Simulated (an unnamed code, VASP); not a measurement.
# Cross-check of SrO between VASP and the unnamed code, part 2 of 2

One calculation is typed for both programs; each brings its own data sets. How far apart do they land? The cell is taken from a series of runs on this material, whose earlier steps may have relaxed, scaled, displaced or heated it; both programs get it as it stands.

VASP 6.6.1 and the unnamed code.

So far. Step 2 (unnamed code: single point, HSE06): The run ends at a pressure of -3.41 GPa.

## Step 3: VASP: single point, HSE06

Level of this step: HSE06; plane waves and PAW (Sr_sv, O) (VASP).

The same cell, functional, mesh and smearing now go to VASP, with its own data sets.

Lines of VASP's logs that name or quote its potential files are left out.

The run reads the wave functions of an earlier VASP run, which isn't shown here.

Input file INCAR:

```
SYSTEM = SrO
PREC = Accurate
ENCUT = 520
EDIFF = 1E-06
NELM = 100
ISMEAR = -1
SIGMA = 0.02
LREAL = .FALSE.
ALGO = Normal
LHFCALC = .TRUE.
AEXX = 0.25
GGA = PE
HFSCREEN = 0.208
LASPH = .TRUE.
NBANDS = 14
PRECFOCK = Fast
LORBIT = 11
LWAVE = .FALSE.
LCHARG = .FALSE.
KPAR = 8
ISIF = 2
```

Input file POSCAR:

```
SrO
1.0
    0.0000000000      2.6115045630      2.6115045630
    2.6115045630      0.0000000000      2.6115045630
    2.6115045630      2.6115045630      0.0000000000
Sr O
1 1
Direct
    0.0000000000      0.0000000000      0.0000000000
    0.5000000000      0.5000000000      0.5000000000
```

Input file KPOINTS:

```
Automatic mesh
0
Gamma
6 6 6
0 0 0
```

Potentials, in the order of the species: Sr_sv and O (PBE family, release 64).

On the command line:

```bash
$ mpirun -np 8 vasp_std
```

Numbers of over 12 decimals in the logs are rounded to 6 here.

The log of the run:

```text
[banner, memory and clock lines left out]
running    8 mpi-ranks, on    1 nodes
 distrk:  each k-point on    1 cores,    8 groups
 distr:  one band on    1 cores,    1 groups

 POSCAR found type information on POSCAR SrO
 POSCAR found :  2 types and       2 ions
|                                                                             |
|           W    W    AA    RRRRR   N    N  II  N    N   GGGG   !!!           |
|           W    W   A  A   R    R  NN   N  II  NN   N  G    G  !!!           |
|           W    W  A    A  R    R  N N  N  II  N N  N  G       !!!           |
|           W WW W  AAAAAA  RRRRR   N  N N  II  N  N N  G  GGG   !            |
|           WW  WW  A    A  R   R   N   NN  II  N   NN  G    G                |
|           W    W  A    A  R    R  N    N  II  N    N   GGGG   !!!           |
|                                                                             |
|     For optimal performance we recommend to set                             |
|       NCORE = 2 up to number-of-cores-per-socket                            |
|     NCORE specifies how many cores store one orbital (NPAR=cpu/NCORE).      |
|     This setting can greatly improve the performance of VASP for DFT.       |
|     The default, NCORE=1 might be grossly inefficient on modern             |
|     multi-core architectures or massively parallel machines. Do your        |
|     Unfortunately you need to use the default for GW and RPA                |
|     calculations (for HF NCORE is supported but not extensively tested      |
|     yet).                                                                   |
|                                                                             |

 LDA part: xc-table for (Slater+PW92), standard interpolation
 found WAVECAR, reading the header
 POSCAR, INCAR and KPOINTS ok, starting setup
 FFT: planning ... GRIDC
 FFT: planning ... GRID_SOFT
 FFT: planning ... GRID
 reading WAVECAR
 the WAVECAR file was read successfully
 initial charge from wavefunction
 entering main loop
       N       E                     dE             d eps       ncg     rms          rms(c)
DAV:   1    -0.141777362828E+02   -0.14178E+02   -0.23000E-01   454   0.580E+00    0.238E+00
DAV:   2    -0.141733150868E+02    0.44212E-02   -0.23355E-02   574   0.148E+00    0.117E+00
DAV:   3    -0.141729724013E+02    0.34269E-03   -0.34579E-03   514   0.529E-01    0.594E-01
DAV:   4    -0.141723924630E+02    0.57994E-03   -0.68360E-04   544   0.240E-01    0.331E-01
DAV:   5    -0.141722756602E+02    0.11680E-03   -0.27624E-04   484   0.140E-01    0.201E-01
DAV:   6    -0.141722310956E+02    0.44565E-04   -0.24919E-05   702   0.597E-02    0.112E-01
DAV:   7    -0.141722208340E+02    0.10262E-04   -0.10174E-05   544   0.348E-02    0.603E-02
DAV:   8    -0.141722185625E+02    0.22715E-05   -0.40032E-06   562   0.201E-02    0.343E-02
DAV:   9    -0.141722181766E+02    0.38592E-06   -0.11353E-06   314   0.111E-02
   1 F= -.14172218E+02 E0= -.14172218E+02  d E =-.166000E-11
```

From OUTCAR (step 3):

```text
ion  position               nearest neighbor table
   1  0.000  0.000  0.000-   2 2.61   2 2.61   2 2.61   2 2.61   2 2.61   2 2.61
   2  0.500  0.500  0.500-   1 2.61   1 2.61   1 2.61   1 2.61   1 2.61   1 2.61

  LATTYP: Found a face centered cubic cell.
 ALAT       =     5.2230091260

 Subroutine GETGRP returns: Found 48 space group operations
 (whereof 48 operations were pure point group operations)

The static configuration has the point symmetry O_h .

 Found     16 irreducible k-points:

   k-points           NKPTS =     16   k-points in BZ     NKDIM =    216   number of bands    NBANDS=     14

   dimension x,y,z NGX =    28 NGY =   28 NGZ =   28
   dimension x,y,z NGXF=    56 NGYF=   56 NGZF=   56

   ENCUT  =  520.0 eV  38.22 Ry    6.18 a.u.   6.87  6.87  6.87*2*pi/ulx,y,z

   NELECT =      16.0000    total number of electrons

 k-points in reciprocal lattice and weights: Automatic mesh
   0.00000000  0.00000000  0.00000000       0.005
   0.16666667  0.00000000  0.00000000       0.037
   0.33333333  0.00000000  0.00000000       0.037
   0.50000000  0.00000000  0.00000000       0.019
   0.16666667  0.16666667  0.00000000       0.028
   0.33333333  0.16666667  0.00000000       0.111
   0.50000000  0.16666667  0.00000000       0.111
  -0.33333333  0.16666667  0.00000000       0.111
  -0.16666667  0.16666667  0.00000000       0.056
[...]
-0.33333333  0.33333333  0.16666667       0.111
  -0.33333333  0.50000000  0.16666667       0.056

  exchange ACFDT corr.  =         0.00000000  see jH, gK, PRB 81, 115126

 average (electrostatic) potential at core
       1 -32.6142       2 -64.6598

 E-fermi :   0.8540

 k-point     1 :       0.0000    0.0000    0.0000
  band No.  band energies     occupation
    ...
      4     -14.5082      2.00000
      5     -14.5082      2.00000
      6       0.3975      2.00000
      7       0.3975      2.00000
      8       0.3975      2.00000
      9       5.5075      0.00000
     10       8.1445      0.00000
     11       8.1445      0.00000
     12       8.1445      0.00000
     13      10.2928      0.00000
    ...

 k-point     2 :       0.1667    0.0000    0.0000
  band No.  band energies     occupation
    ...
      4     -14.5256      2.00000
      5     -14.1631      2.00000
      6      -0.3020      2.00000
      7       0.0854      2.00000
      8       0.0854      2.00000
      9       6.6513      0.00000
     10       7.9108      0.00000
     11       8.6801      0.00000
     12       8.6801      0.00000
     13      10.9849      0.00000
    ...

 k-point     3 :       0.3333    0.0000    0.0000
  band No.  band energies     occupation
    ...
      4     -14.5598      2.00000
      5     -13.7122      2.00000
      6      -1.3435      2.00000
      7      -0.4628      2.00000
      8      -0.4627      2.00000
      9       8.0508      0.00000
     10       8.8263      0.00000
     11       9.9853      0.00000
     12       9.9853      0.00000
     13      12.5664      0.00000
    ...

  Total       -0.6562570     -0.6562570     -0.6562570      0.0000000     -0.0000000      0.0000000
  in kB      -29.5176769    -29.5176769    -29.5176769      0.0000000     -0.0000000      0.0000000
  external PRESSURE =     -29.5176769 kB  Pullay stress =       0.0000000 kB

  energy-cutoff  :      520.00
  volume of cell :       35.62
      direct lattice vectors                 reciprocal lattice vectors
     0.000000000  2.611504563  2.611504563    -0.191460512  0.191460512  0.191460512
     2.611504563  0.000000000  2.611504563     0.191460512 -0.191460512  0.191460512
     2.611504563  2.611504563  0.000000000     0.191460512  0.191460512 -0.191460512

 POSITION                                       TOTAL-FORCE (eV/Angst)
 -----------------------------------------------------------------------------------
      0.00000      0.00000      0.00000         0.000000      0.000000      0.000000
      2.61150      2.61150      2.61150        -0.000000     -0.000000     -0.000000
 -----------------------------------------------------------------------------------
    total drift:                                0.000000      0.000000      0.000000

  FREE ENERGIE OF THE ION-ELECTRON SYSTEM (eV)
  ---------------------------------------------------
  free  energy   TOTEN  =       -14.1722181766 eV

  energy  without entropy=      -14.1722181766  energy(sigma->0) =      -14.17221818

 total charge
# of ion       s       p       d       tot
------------------------------------------
    1        2.011   5.853   0.209   8.073
    2        1.553   3.437   0.000   4.990
--------------------------------------------------
tot          3.564   9.290   0.209  13.063

[... 3 further parts left out ...]
```

The run ends at a pressure of -2.95 GPa.

## Step 4: Side by side

Known differences besides the potentials themselves: exact exchange at q = 0 is treated differently, which shows on coarse meshes; VASP keeps PBE cores, the unnamed code makes them for the functional; the cutoff is 600 eV in the unnamed code and 520 eV in VASP; VASP takes a coarser grid for exact exchange (PRECFOCK = Fast). Total energies have different zeros and are not compared.

Compared:

```
              quantity  unnamed  VASP  difference
        pressure (GPa)   -3.41  -2.95       -0.45
gap on the k mesh (eV)   4.795  4.747      +0.048
```

A gap on the mesh is an upper bound, since the band edges may lie between its points.

## Step 5: What came out

```
difference in gap on the k mesh (single point, HSE06) : 0.048 eV
```

In words: The difference in gap on the k mesh is 0.048 eV (single point, HSE06), within the 0.08 eV picked in this series as the mark of a large difference. How closely two codes agree says nothing of how well the functional describes the real material.

[Lines on the potential files, build, host, timing and source positions are cut from VASP's logs without a mark.]

[Logs are printed without paths, hosts, clocks, repeated set-up lines and the standing remarks that a program may print on its own settings, such as how far it seeks lower states.]

[Hosts, paths, dates, database ids (printed as entryN), source tags and the programs' standing remarks are cut or masked in the printed files.]

[VASP runs that did not converge can be left out without a line of their own.]
